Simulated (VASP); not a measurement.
# MoSeS in VASP: single point with PBEsol

Aim: the single point of MoSeS with PBEsol.

Everything below comes from runs of VASP 6.6.1. Logs are shortened: lines on timing, memory, paths and dates and some standing lists are left out, and cuts for length are marked.

### Step 1. The cell of the first run

The cell holds a sheet with vacuum, 3 atoms: a = 3.203 Å, b = 3.203 Å, c = 30.200 Å, α = 90.00°, β = 90.00°, γ = 120.00°.

### Step 2. Single point, PBEsol

INCAR

```
SYSTEM = MoSeS
PREC = Accurate
ENCUT = 400
EDIFF = 1E-6
ISMEAR = 0
SIGMA = 0.03
LREAL = .FALSE.
LASPH = .TRUE.
NELM = 120
ALGO = Normal
ISIF = 2
LWAVE = .FALSE.
LCHARG = .FALSE.
LDIPOL = .TRUE.
IDIPOL = 3
DIPOL = 0.5 0.5 0.284
GGA = PS
NBANDS = 20
GGA_COMPAT = .FALSE.
NELMDL = -8
```

KPOINTS

```
regular mesh
0
G
  12 12 1
  0 0 0
```

POSCAR

```
MoSeS
1.0
    3.2029164630      0.0000000000      0.0000000000
   -1.6014582315      2.7738070232      0.0000000000
    0.0000000000      0.0000000000     30.1999999990
S Mo Se
1 1 1
Direct
    0.6666666667      0.3333333333      0.2316096662
    0.3333333333      0.6666666667      0.2820905367
    0.6666666667      0.3333333333      0.3382865522
```

Potentials or basis: VASP PAW PBE potentials, release 64 (S, Mo_sv, Se).

Started as:

```sh
$ cat potpaw_PBE.64/S/POTCAR potpaw_PBE.64/Mo_sv/POTCAR potpaw_PBE.64/Se/POTCAR > POTCAR
$ mpirun -np 1 vasp_std > vasp.out
```

OUTCAR:

```text
SYSTEM = MoSeS
   PREC = Accurate
   ENCUT = 400
   EDIFF = 1E-6
   ISMEAR = 0
   LREAL = .FALSE.
   LASPH = .TRUE.
   NELM = 120
   ISIF = 2
   GGA = PS
   NELMDL = -8

 ion  position               nearest neighbor table
   1  0.667  0.333  0.232-   2 2.40   2 2.40   2 2.40
   2  0.333  0.667  0.282-   1 2.40   1 2.40   1 2.40   3 2.51   3 2.51   3 2.51
   3  0.667  0.333  0.338-   2 2.51   2 2.51   2 2.51

  LATTYP: Found a hexagonal cell.
 ALAT       =     3.2029164630
 C/A-ratio  =     9.4289065444

  Lattice vectors:

 A1 = (   3.2029164630,   0.0000000000,   0.0000000000)
 A2 = (  -1.6014582315,   2.7738070232,   0.0000000000)
 A3 = (   0.0000000000,   0.0000000000,  30.1999999990)

Analysis of symmetry for initial positions (statically):
=====================================================================
 Subroutine PRICEL returns:
 Original cell was already a primitive cell.

 Routine SETGRP: Setting up the symmetry group for a
 hexagonal supercell.

 Subroutine GETGRP returns: Found  6 space group operations
 (whereof  6 operations were pure point group operations)
 out of a pool of 24 trial point group operations.

The static configuration has the point symmetry C_3v.

Analysis of symmetry for dynamics (positions and initial velocities):
=====================================================================
 Subroutine PRICEL returns:
 Original cell was already a primitive cell.

 Routine SETGRP: Setting up the symmetry group for a
 hexagonal supercell.

 Subroutine GETGRP returns: Found  6 space group operations
 (whereof  6 operations were pure point group operations)
 out of a pool of 24 trial point group operations.

The dynamic configuration has the point symmetry C_3v.

 Subroutine INISYM returns: Found  6 space group operations
 (whereof  6 operations are pure point group operations),
 and found     1 'primitive' translations

----------------------------------------------------------------------------------------

                                     Primitive cell

  volume of cell :     268.3050

  direct lattice vectors                    reciprocal lattice vectors
     3.202916463  0.000000000  0.000000000     0.312215448  0.180257673  0.000000000
    -1.601458232  2.773807023  0.000000000     0.000000000  0.360515346  0.000000000
     0.000000000  0.000000000 30.199999999     0.000000000  0.000000000  0.033112583

  length of vectors
     3.202916463  3.202916463 30.199999999     0.360515346  0.360515346  0.033112583

  position of ions in fractional coordinates (direct lattice)
     0.666666667  0.333333333  0.231609666
     0.333333333  0.666666667  0.282090537
     0.666666667  0.333333333  0.338286552

  ion indices of the primitive-cell ions
   primitive index   ion index
                 1           1
                 2           2
                 3           3

----------------------------------------------------------------------------------------

 KPOINTS: regular mesh

Automatic generation of k-mesh.
 Grid dimensions read from file:
 generate k-points for:   12   12    1

 Generating k-lattice:

  Cartesian coordinates                     Fractional coordinates (reciprocal lattice)
     0.026017954  0.015021473  0.000000000     0.083333333  0.000000000  0.000000000
     0.000000000  0.030042946  0.000000000     0.000000000  0.083333333  0.000000000
     0.000000000  0.000000000  0.033112583     0.000000000  0.000000000  1.000000000

  Length of vectors
     0.030042946  0.030042946  0.033112583

  Shift w.r.t. Gamma in fractional coordinates (k-lattice)
     0.000000000  0.000000000  0.000000000

 Subroutine IBZKPT returns following result:
 ===========================================

 Found     19 irreducible k-points:

 Following reciprocal coordinates:
            Coordinates               Weight
  0.000000  0.000000  0.000000      1.000000
  0.083333  0.000000  0.000000      6.000000
  0.166667  0.000000  0.000000      6.000000
  0.250000  0.000000  0.000000      6.000000
  0.333333  0.000000  0.000000      6.000000
  0.416667  0.000000  0.000000      6.000000
[... 11 lines left out ...]
  0.333333  0.250000  0.000000     12.000000
  0.333333  0.333333  0.000000      2.000000
   k-points           NKPTS =     19   k-points in BZ     NKDIM =     19   number of bands    NBANDS=     20
   number of dos      NEDOS =    301   number of ions     NIONS =      3
   total plane-waves  NPLWV = 115200
   dimension x,y,z NGX =    24 NGY =   24 NGZ =  200
   dimension x,y,z NGXF=    48 NGYF=   48 NGZF=  400
   ions per type =               1   1   1
   NGX,Y,Z   is equivalent  to a cutoff of  12.46, 12.46, 11.01 a.u.
   NGXF,Y,Z  is equivalent  to a cutoff of  24.91, 24.91, 22.02 a.u.
 SYSTEM =  MoSeS
   PREC   = accura    normal or accurate (medium, high low for compatibility)
   ISTART =      0    job   : 0-new  1-cont  2-samecut
   ICHARG =      2    charge: 1-file 2-atom 10-const
   ISPIN  =      1    spin polarized calculation?
   LNONCOLLINEAR =      F non collinear calculations
   LSORBIT =      F    spin-orbit coupling
   LASPH  =      T    aspherical Exc in radial PAW
   ENCUT  =  400.0 eV  29.40 Ry    5.42 a.u.   5.22  5.22 49.25*2*pi/ulx,y,z
   NELM   =    120;   NELMIN=  2; NELMDL= -8     # of ELM steps
   EDIFF  = 0.1E-05   stopping-criterion for ELM
   LREAL  =      F    real-space projection
   EDIFFG = 0.1E-04   stopping-criterion for IOM
   NSW    =      0    number of steps for IOM
   IBRION =     -1    ionic relax: 0-MD 1-quasi-New 2-CG
   NFREE  =      0    steps in history (QN), initial steepest desc. (CG)
   ISIF   =      2    stress and relaxation
   ISYM   =      2    0-nonsym 1-usesym 2-fastsym
   POTIM  = 0.5000    time-step for ionic-motion
   TEBEG  =    0.0;   TEEND  =   0.0 temperature during run
   PSTRESS=    0.0 pullay stress
   NELECT =      26.0000    total number of electrons
   NUPDOWN=      -1.0000    fix difference up-down
   EMIN   =  10.00;   EMAX   =-10.00  energy-range for DOS
   EFERMI =   0.00;   METHOD = LEGACY
   ISMEAR =     0;   SIGMA  =   0.03  broadening in eV -4-tet -1-fermi 0-gaus
   EFERMI_NEDOS =   21; number of points for ismear=-14 and -15
   IALGO  =     38    algorithm
   IMIX   =      4    mixing-type and parameters
     AMIX     =   0.40;   BMIX     =  1.00
     AMIX_MAG =   1.60;   BMIX_MAG =  1.00
  volume/ion in A,a.u.               =      89.44       603.54
  Fermi-wavevector in a.u.,A,eV,Ry     =   0.751951  1.420982  7.693151  0.565431
  Thomas-Fermi vector in A             =   1.849050
   LORBIT       =      0    0 simple, 1 ext, 2 COOP (PROOUT), +10 PAW based schemes
   GGA     = PS    functional components
   LHFCALC =     F    Hartree Fock is set to
   AEXX    =    0.0000 exact exchange contribution
   IVDW    =     0    specifies the selected vdW correction
   LEPSILON=     F    determine dielectric tensor
   LRPA    =     F    only Hartree local field effects (RPA)
 non-spin polarized calculation
 Gauss-broadening in eV      SIGMA  =   0.03
  energy-cutoff  :      400.00
  volume of cell :      268.31
 maximum number of plane-waves:      4920
 NGX is ok and might be reduce to    24
   NGX = 11   NGY = 11   NGZ = 99

 number of electron      26.0000001 magnetization

 dipolmoment           0.000000      0.000000     -0.034561 electrons x Angstroem

 Free energy of the ion-electron system (eV)
  ---------------------------------------------------
  ext. energy  EPLUGINS =         0.00000000
  ---------------------------------------------------
  free energy    TOTEN  =       -22.48028995 eV

  energy without entropy =      -22.48028995  energy(sigma->0) =      -22.48028995

 E-fermi :  -2.9590     XC(G=0):  -2.6399

 val. band max:       -3.1294200581   @ k =   0.3333   0.3333   0.0000
 cond. band min:      -1.4254000200   @ k =   0.3333   0.3333   0.0000
 fundamental gap:      1.7040200381
 Fermi energy:        -2.9589994593

 k-point     1 :       0.0000    0.0000    0.0000
  band No.  band energies     occupation
      1     -63.7862      2.00000
      2     -38.0051      2.00000
      3     -37.7628      2.00000
      4     -37.7628      2.00000
      5     -17.4994      2.00000
      6     -16.1270      2.00000
[... 12 lines left out ...]
     19       2.3834      0.00000
     20       2.5360      0.00000

 k-point     2 :       0.0833    0.0000    0.0000
  band No.  band energies     occupation
      1     -63.7839      2.00000
      2     -38.0002      2.00000
      3     -37.7873      2.00000
      4     -37.7684      2.00000
      5     -17.3950      2.00000
      6     -16.0756      2.00000
[... 12 lines left out ...]
     19       2.5348      0.00000
     20       2.6933      0.00000

 k-point     3 :       0.1667    0.0000    0.0000
  band No.  band energies     occupation
      1     -63.7774      2.00000
      2     -37.9867      2.00000
      3     -37.8537      2.00000
      4     -37.7836      2.00000
      5     -17.0962      2.00000
      6     -15.9294      2.00000
[... 12 lines left out ...]
     19       2.9458      0.00000
     20       3.0943      0.00000

 k-point     4 :       0.2500    0.0000    0.0000
  band No.  band energies     occupation
      1     -63.7686      2.00000
      2     -37.9683      2.00000
      3     -37.9430      2.00000
      4     -37.8043      2.00000
      5     -16.6484      2.00000
      6     -15.7134      2.00000
[... 12 lines left out ...]
     19       3.6035      0.00000
     20       3.6907      0.00000

 k-point     5 :       0.3333    0.0000    0.0000
  band No.  band energies     occupation
      1     -63.7598      2.00000
      2     -38.0313      2.00000
      3     -37.9497      2.00000
      4     -37.8248      2.00000
      5     -16.1370      2.00000
      6     -15.4728      2.00000
[... 12 lines left out ...]
     19       4.2979      0.00000
     20       4.5022      0.00000

 k-point     6 :       0.4167    0.0000    0.0000
  band No.  band energies     occupation
      1     -63.7533      2.00000
      2     -38.0950      2.00000
      3     -37.9361      2.00000
      4     -37.8399      2.00000
      5     -15.7049      2.00000
      6     -15.2726      2.00000
[... 12 lines left out ...]
     19       4.3665      0.00000
     20       4.5680      0.00000

 k-point     7 :       0.5000    0.0000    0.0000
  band No.  band energies     occupation
      1     -63.7509      2.00000
      2     -38.1182      2.00000
      3     -37.9311      2.00000
      4     -37.8454      2.00000
      5     -15.5321      2.00000
      6     -15.1898      2.00000
[... 12 lines left out ...]
     19       4.5682      0.00000
     20       4.8265      0.00000
[... 162 lines left out ...]
 k-point    15 :       0.3333    0.1667    0.0000
  band No.  band energies     occupation
      1     -63.7509      2.00000
      2     -38.0739      2.00000
      3     -37.9311      2.00000
      4     -37.8912      2.00000
      5     -15.5563      2.00000
      6     -15.1827      2.00000
[... 12 lines left out ...]
     19       5.0111      0.00000
     20       5.5583      0.00000

 k-point    16 :       0.4167    0.1667    0.0000
  band No.  band energies     occupation
      1     -63.7489      2.00000
      2     -38.0892      2.00000
      3     -37.9268      2.00000
      4     -37.9008      2.00000
      5     -15.4060      2.00000
      6     -15.1047      2.00000
[... 12 lines left out ...]
     19       5.5352      0.00000
     20       6.0163      0.00000

 k-point    17 :       0.2500    0.2500    0.0000
  band No.  band energies     occupation
      1     -63.7509      2.00000
      2     -38.0529      2.00000
      3     -37.9311      2.00000
      4     -37.9125      2.00000
      5     -15.5644      2.00000
      6     -15.1802      2.00000
[... 12 lines left out ...]
     19       4.9745      0.00000
     20       5.3635      0.00000

 k-point    18 :       0.3333    0.2500    0.0000
  band No.  band energies     occupation
      1     -63.7477      2.00000
      2     -38.0573      2.00000
      3     -37.9480      2.00000
      4     -37.9243      2.00000
      5     -15.3327      2.00000
      6     -15.0534      2.00000
[... 12 lines left out ...]
     19       4.8218      0.00000
     20       5.9463      0.00000

 k-point    19 :       0.3333    0.3333    0.0000
  band No.  band energies     occupation
      1     -63.7465      2.00000
      2     -38.0309      2.00000
      3     -37.9892      2.00000
      4     -37.9218      2.00000
      5     -15.2505      2.00000
      6     -15.0013      2.00000
[... 12 lines left out ...]
     19       4.0586      0.00000
     20       6.3249      0.00000

------------------------ aborting loop because EDIFF is reached ----------------------------------------

 vacuum level on the upper side and lower side of the slab       (xc-potential included)        -0.353         0.337

  FORCE on cell =-STRESS in cart. coord.  units (eV):
  Direction    XX          YY          ZZ          XY          YZ          ZX
  --------------------------------------------------------------------------------------
  -------------------------------------------------------------------------------------
  Total       -0.0273469     -0.0273469     -0.0098302      0.0000000      0.0000000      0.0000000
  in kB       -0.1633014     -0.1633014     -0.0587010      0.0000000      0.0000000      0.0000000
  external PRESSURE =      -0.1284346 kB  Pullay stress =       0.0000000 kB

 VOLUME and BASIS-vectors are now :
 -----------------------------------------------------------------------------
  energy-cutoff  :      400.00
  volume of cell :      268.31
      direct lattice vectors                 reciprocal lattice vectors
     3.202916463  0.000000000  0.000000000     0.312215448  0.180257673  0.000000000
    -1.601458232  2.773807023  0.000000000     0.000000000  0.360515346  0.000000000
     0.000000000  0.000000000 30.199999999     0.000000000  0.000000000  0.033112583

 POSITION                                       TOTAL-FORCE (eV/Angst)
 -----------------------------------------------------------------------------------
      1.60146      0.92460      6.99461        -0.000000      0.000000     -0.008454
     -0.00000      1.84920      8.51913         0.000000     -0.000000     -0.045774
      1.60146      0.92460     10.21625         0.000000     -0.000000      0.054229
 -----------------------------------------------------------------------------------
    total drift:                                0.000000     -0.000000      0.000702

  FREE ENERGIE OF THE ION-ELECTRON SYSTEM (eV)
  ---------------------------------------------------
  free  energy   TOTEN  =       -22.4802899459 eV

  energy  without entropy=      -22.4802899459  energy(sigma->0) =      -22.48028995

 vacuum level on the upper side and lower side of the slab         2.180         2.884
```

Run time: 2.1 min. Hardware: 1 thread of Intel Xeon (Emerald Rapids), shared host; peak memory 0.34 GiB.

Results:

| Quantity | Value |
| --- | --- |
| Free energy | -22.4803 eV |
| Largest force | 0.054 eV/Å |
| Band gap on the k mesh | 1.70 eV |

Forces on the atoms (eV/Å):
```
S    0.000  0.000 -0.008
Mo   0.000  0.000 -0.046
Se   0.000  0.000  0.054
```

Levels at points of the mesh, in eV from the valence-band top:
```
           k point  band 10  band 11  band 12  band 13  band 14  band 15  band 16  band 17
(0.00, 0.00, 0.00)    -1.99    -1.16    -1.16    -0.08     2.96     2.96     3.33     3.33
(0.50, 0.00, 0.00)    -3.00    -1.93    -0.66    -0.65     2.24     2.65     3.80     4.36
```

Caveat: the PAW data sets were made with another functional, which shifts forces and pressure a little.
